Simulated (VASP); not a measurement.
Data:

```
CELL_PARAMETERS angstrom
      0.00000     2.73569     2.73569
      2.73569     0.00000     2.73569
      2.73569     2.73569     0.00000
ATOMIC_POSITIONS crystal
  Ho 0.00000 0.00000 0.00000
  S  0.50000 0.50000 0.50000
```

All values below come from PBEsol GGA, VASP's PBE PAW potentials (set 64) (plane waves; VASP). Numerical set-up: 300 eV cut-off, 7×7×7 Γ-centred mesh, Gaussian smearing of 0.10 eV, potentials Ho S.

The run has a spin-polarised start. Other spin orders were not tried in this run. Holmium's open 4f shell is in the valence, with no Hubbard U, and plain GGAs describe such shells poorly. Without spin–orbit coupling, the moments are spin only and lack holmium's large orbital part.

Predict the cell moment, energy per atom (σ→0), band gap (on the k-mesh) with the smallest direct gap where there is one.

The band gap (on the k-mesh) is none (metal, semimetal or under 0.01 eV). The cell moment is 3.35 μB and the energy per atom (σ→0) comes out as -7.734 eV/atom.

Give the moment on each site (PAW-sphere projection).

| site | moment (μB) |
|---|---|
| Ho1 | 3.41 |
| S2 | 0.00 |

The absolute energy has meaning only against runs of the same code, potentials and settings.

The structure comes from a computed database's HoS entry (Fm-3m); how it stands against other phases isn't given here. The cell was not relaxed at this level.
